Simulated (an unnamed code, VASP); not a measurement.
## InGaAs2: VASP beside the unnamed code

Wanted: the spread between two codes on one cell, functional and k mesh. The cell is invented: As first built, before any earlier steps moved the atoms (in the runner's words): ordered cell of the InGaAs line on the GaAs structure. It may not be a known or stable phase. The cell is taken from a series of VASP runs on this material, whose earlier steps may have relaxed, scaled or displaced it; both programs get it as it stands.

Main program and level: unnamed code; plane waves, with VASP 6.6.1 beside it; relaxation of cell and atoms at LDA.

**1. The starting structure**

The structure is tetragonal, space group P-4m2 (No. 115). The conventional cell has a = 4.106 Å, b = 4.106 Å, c = 5.854 Å, α = 90.00°, β = 90.00°, γ = 90.00°. Nearest to In lie 4 As at 2.59 Å. As has 2 Ga at 2.46 Å and 2 In at 2.59 Å nearest. Ga has 4 As at 2.46 Å nearest. As first built, before any earlier steps moved the atoms (in the runner's words): ordered cell of the InGaAs line on the GaAs structure. Farther neighbours are not listed.

Structure file:

```xyz
8
Lattice="5.8540 0.0000 0.0000 0.0000 5.8074 0.0000 0.0000 0.0000 5.8074" Properties=species:S:1:pos:R:3 pbc="T T T"
In    0.0000    0.0000    0.0000
In    0.0000    2.9037    2.9037
As    1.5795    1.4518    1.4518
As    1.5795    4.3555    4.3555
As    4.2745    1.4518    4.3555
As    4.2745    4.3555    1.4518
Ga    2.9270    0.0000    2.9037
Ga    2.9270    2.9037    0.0000
```

**2. VASP: relaxation of cell and atoms, LDA**

The relaxed volume is the usual yardstick between codes: its relative difference is about their pressure difference at one cell divided by the bulk modulus.

Lines of VASP's logs that name or quote its potential files are left out.

Contents of INCAR:

```
SYSTEM = InGaAs2
PREC = Accurate
ENCUT = 500
EDIFF = 1E-07
NELM = 100
ISMEAR = 0
SIGMA = 0.05
LREAL = .FALSE.
ALGO = Normal
GGA = CA
NBANDS = 44
LORBIT = 11
LWAVE = .FALSE.
LCHARG = .FALSE.
KPAR = 16
IBRION = 2
NSW = 50
ISIF = 3
EDIFFG = -0.003
```

Contents of POSCAR:

```
InGaAs2
1.0
    5.8539706416      0.0000000000      0.0000000000
    0.0000000000      5.8073632080      0.0000000000
    0.0000000000      0.0000000000      5.8073632080
In As Ga
2 4 2
Direct
    0.0000000000      0.0000000000      0.0000000000
    0.0000000000      0.5000000000      0.5000000000
    0.2698156771      0.2500000000      0.2500000000
    0.2698156771      0.7500000000      0.7500000000
    0.7301843229      0.2500000000      0.7500000000
    0.7301843229      0.7500000000      0.2500000000
    0.5000000000      0.0000000000      0.5000000000
    0.5000000000      0.5000000000      0.0000000000
```

Contents of KPOINTS:

```
Automatic mesh
0
Gamma
6 6 6
0 0 0
```

PAW data sets: In_d, As and Ga_d (LDA family, release 64).

On the command line:

```console
$ mpirun -np 16 vasp_std
```

Numbers of over 12 decimals in the logs are rounded to 6 here.

The log of the run:

```text
[banner, memory and clock lines left out]
running   16 mpi-ranks, on    1 nodes
 distrk:  each k-point on    1 cores,   16 groups
 distr:  one band on    1 cores,    1 groups

 POSCAR found type information on POSCAR InAsGa
 POSCAR found :  3 types and       8 ions
|                                                                             |
|           W    W    AA    RRRRR   N    N  II  N    N   GGGG   !!!           |
|           W    W   A  A   R    R  NN   N  II  NN   N  G    G  !!!           |
|           W    W  A    A  R    R  N N  N  II  N N  N  G       !!!           |
|           W WW W  AAAAAA  RRRRR   N  N N  II  N  N N  G  GGG   !            |
|           WW  WW  A    A  R   R   N   NN  II  N   NN  G    G                |
|           W    W  A    A  R    R  N    N  II  N    N   GGGG   !!!           |
|                                                                             |
|     For optimal performance we recommend to set                             |
|       NCORE = 2 up to number-of-cores-per-socket                            |
|     NCORE specifies how many cores store one orbital (NPAR=cpu/NCORE).      |
|     This setting can greatly improve the performance of VASP for DFT.       |
|     The default, NCORE=1 might be grossly inefficient on modern             |
|     multi-core architectures or massively parallel machines. Do your        |
|     Unfortunately you need to use the default for GW and RPA                |
|     calculations (for HF NCORE is supported but not extensively tested      |
|     yet).                                                                   |
|                                                                             |

 LDA part: xc-table for (Slater(with rela. corr.)+CA(PZ))
 , standard interpolation
 POSCAR, INCAR and KPOINTS ok, starting setup
 FFT: planning ... GRIDC
 FFT: planning ... GRID_SOFT
 FFT: planning ... GRID
 WAVECAR not read
 entering main loop
       N       E                     dE             d eps       ncg     rms          rms(c)
DAV:   1     0.670046441840E+03    0.67005E+03   -0.31748E+04  3580   0.202E+03
DAV:   2     0.721158082585E+02   -0.59793E+03   -0.58399E+03  3688   0.532E+02
DAV:   3    -0.313500163866E+02   -0.10347E+03   -0.10041E+03  4044   0.201E+02
DAV:   4    -0.380406919600E+02   -0.66907E+01   -0.66462E+01  4464   0.492E+01
DAV:   5    -0.382837190174E+02   -0.24303E+00   -0.24275E+00  5324   0.990E+00    0.842E+00
DAV:   6    -0.373420958938E+02    0.94162E+00   -0.16274E+00  4872   0.141E+01    0.455E+00
DAV:   7    -0.371952625611E+02    0.14683E+00   -0.84666E-01  4920   0.447E+00    0.113E+00
DAV:   8    -0.371830019537E+02    0.12261E-01   -0.12557E-01  4536   0.359E+00    0.601E-01
DAV:   9    -0.371817211570E+02    0.12808E-02   -0.12548E-02  4944   0.145E+00    0.328E-01
DAV:  10    -0.371818778594E+02   -0.15670E-03   -0.17415E-03  4752   0.282E-01    0.167E-01
DAV:  11    -0.371818850795E+02   -0.72202E-05   -0.33069E-04  5860   0.174E-01    0.973E-02
DAV:  12    -0.371818707429E+02    0.14337E-04   -0.81352E-05  4892   0.755E-02    0.178E-02
DAV:  13    -0.371818717269E+02   -0.98399E-06   -0.10602E-05  4776   0.144E-02    0.409E-03
DAV:  14    -0.371818714165E+02    0.31036E-06   -0.18990E-06  3980   0.722E-03    0.280E-03
DAV:  15    -0.371818714181E+02   -0.15971E-08   -0.15434E-07  2628   0.300E-03
   1 F= -.37181871E+02 E0= -.37181738E+02  d E =-.371819E+02
 curvature:   0.00 expect dE= 0.000E+00 dE for cont linesearch  0.000E+00
 trial: gam= 0.00000 g(F)=  0.171E-05 g(S)=  0.208E-05 ort = 0.000E+00 (trialstep = 0.100E+01)
 search vector abs. value=  0.379E-05
 reached required accuracy - stopping structural energy minimisation
```

OUTCAR, selected parts (step 2):

```text
ion  position               nearest neighbor table
   1  0.000  0.000  0.000-   3 2.59   4 2.59   5 2.59   6 2.59
   2  0.000  0.500  0.500-   3 2.59   4 2.59   5 2.59   6 2.59
   3  0.270  0.250  0.250-   7 2.46   8 2.46   1 2.59   2 2.59
   4  0.270  0.750  0.750-   7 2.46   8 2.46   1 2.59   2 2.59
   5  0.730  0.250  0.750-   7 2.46   8 2.46   1 2.59   2 2.59
   6  0.730  0.750  0.250-   7 2.46   8 2.46   1 2.59   2 2.59
   7  0.500  0.000  0.500-   3 2.46   4 2.46   5 2.46   6 2.46
   8  0.500  0.500  0.000-   3 2.46   4 2.46   5 2.46   6 2.46

  LATTYP: Found a simple tetragonal cell.
 ALAT       =     5.8073632080
 C/A-ratio  =     1.0080255758

 Subroutine GETGRP returns: Found  8 space group operations
 (whereof  8 operations were pure point group operations)

The static configuration has the point symmetry D_2d.

 Found     40 irreducible k-points:

   k-points           NKPTS =     40   k-points in BZ     NKDIM =     40   number of bands    NBANDS=     44

   dimension x,y,z NGX =    48 NGY =   42 NGZ =   42
   dimension x,y,z NGXF=    96 NGYF=   84 NGZF=   84

   ENCUT  =  500.0 eV  36.75 Ry    6.06 a.u.  10.67 10.59 10.59*2*pi/ulx,y,z

   NELECT =      72.0000    total number of electrons

 k-points in reciprocal lattice and weights: Automatic mesh
   0.00000000  0.00000000  0.00000000       0.005
   0.16666667  0.00000000  0.00000000       0.009
   0.33333333  0.00000000  0.00000000       0.009
   0.50000000  0.00000000  0.00000000       0.005
   0.00000000  0.16666667  0.00000000       0.019
   0.16666667  0.16666667  0.00000000       0.037
   0.33333333  0.16666667  0.00000000       0.037
   0.50000000  0.16666667  0.00000000       0.019
   0.00000000  0.33333333  0.00000000       0.019
[...]
0.33333333  0.50000000  0.50000000       0.009
   0.50000000  0.50000000  0.50000000       0.005

 average (electrostatic) potential at core
       1 -96.1761       2 -96.1761       3 -53.2616       4 -53.2616       5 -53.2616
       6 -53.2616       7 -67.1136       8 -67.1136

 E-fermi :   4.3263

 k-point     1 :       0.0000    0.0000    0.0000
  band No.  band energies     occupation
    ...
     33       1.8890      2.00000
     34       4.1252      2.00000
     35       4.1989      1.99969
     36       4.3261      1.00440
     37       4.3261      1.00440
     38       5.6237      0.00000
     39       5.6237      0.00000
     40       5.7451      0.00000
     41       5.8420      0.00000
     42       6.0783      0.00000
    ...

 k-point     2 :       0.1667    0.0000    0.0000
  band No.  band energies     occupation
    ...
     32       1.7818      2.00000
     33       1.7818      2.00000
     34       2.8367      2.00000
     35       4.0294      2.00000
     36       4.0294      2.00000
     37       5.3900      0.00000
     38       5.7240      0.00000
     39       6.1107      0.00000
     40       6.1107      0.00000
     41       6.3794      0.00000
    ...

 k-point     3 :       0.3333    0.0000    0.0000
  band No.  band energies     occupation
    ...
     32       1.5251      2.00000
     33       2.0726      2.00000
     34       2.0726      2.00000
     35       3.4301      2.00000
     36       3.4301      2.00000
     37       5.8578      0.00000
     38       6.2021      0.00000
     39       7.0168      0.00000
     40       7.3201      0.00000
     41       7.3201      0.00000
    ...

  Total       -0.0085509     -0.0116644     -0.0116644      0.0000000      0.0000000     -0.0000000
  in kB       -0.0693927     -0.0946592     -0.0946592      0.0000000      0.0000000     -0.0000000
  external PRESSURE =      -0.0862370 kB  Pullay stress =       0.0000000 kB

  energy-cutoff  :      500.00
  volume of cell :      197.43
      direct lattice vectors                 reciprocal lattice vectors
     5.853970642  0.000000000  0.000000000     0.170824225  0.000000000  0.000000000
     0.000000000  5.807363208  0.000000000     0.000000000  0.172195188  0.000000000
     0.000000000  0.000000000  5.807363208     0.000000000  0.000000000  0.172195188

 POSITION                                       TOTAL-FORCE (eV/Angst)
 -----------------------------------------------------------------------------------
      0.00000      0.00000      0.00000         0.000000     -0.000000      0.000000
      0.00000      2.90368      2.90368         0.000000     -0.000000      0.000000
      1.57949      1.45184      1.45184        -0.002978     -0.000000     -0.000000
      1.57949      4.35552      4.35552        -0.002978     -0.000000     -0.000000
      4.27448      1.45184      4.35552         0.002978      0.000000     -0.000000
      4.27448      4.35552      1.45184         0.002978      0.000000     -0.000000
      2.92699      0.00000      2.90368         0.000000      0.000000      0.000000
      2.92699      2.90368      0.00000         0.000000      0.000000      0.000000
 -----------------------------------------------------------------------------------
    total drift:                                0.000000      0.000000     -0.000000

  FREE ENERGIE OF THE ION-ELECTRON SYSTEM (eV)
  ---------------------------------------------------
  free  energy   TOTEN  =       -37.1818714181 eV

  energy  without entropy=      -37.1816053687  energy(sigma->0) =      -37.18173839

 reached required accuracy - stopping structural energy minimisation

 total charge
# of ion       s       p       d       tot
------------------------------------------
    1        0.867   0.789   9.887  11.543
    2        0.867   0.789   9.887  11.543
    3        1.224   1.585   0.027   2.836
    4        1.224   1.585   0.027   2.836
    5        1.224   1.585   0.027   2.836
    6        1.224   1.585   0.027   2.836
    7        0.896   0.781   9.994  11.670
    8        0.896   0.781   9.994  11.670
--------------------------------------------------
tot          8.421   9.479  39.871  57.771

[... 3 further parts left out ...]
```

CONTCAR:

```
InGaAs2
   1.00000000000000
     5.8539706416000001    0.0000000000000000    0.0000000000000000
     0.0000000000000000    5.8073632079999999    0.0000000000000000
     0.0000000000000000    0.0000000000000000    5.8073632079999999
  In              As              Ga
     2     4     2
Direct
     0.0000000000000000    0.0000000000000000    0.0000000000000000
     0.0000000000000000    0.5000000000000000    0.5000000000000000
     0.2698156770999987    0.2500000000000000    0.2500000000000000
     0.2698156770999987    0.7500000000000000    0.7500000000000000
     0.7301843229000013    0.2500000000000000    0.7500000000000000
     0.7301843229000013    0.7500000000000000    0.2500000000000000
     0.5000000000000000    0.0000000000000000    0.5000000000000000
     0.5000000000000000    0.5000000000000000    0.0000000000000000
```

[end of part 1 of 2]

[Lines on the potential files, build, host, timing and source positions are cut from VASP's logs without a mark.]

[Logs are printed without paths, hosts, clocks, repeated set-up lines and the standing remarks that a program may print on its own settings, such as how far it seeks lower states.]

[Hosts, paths, dates, database ids (printed as entryN), source tags and the programs' standing remarks are cut or masked in the printed files.]
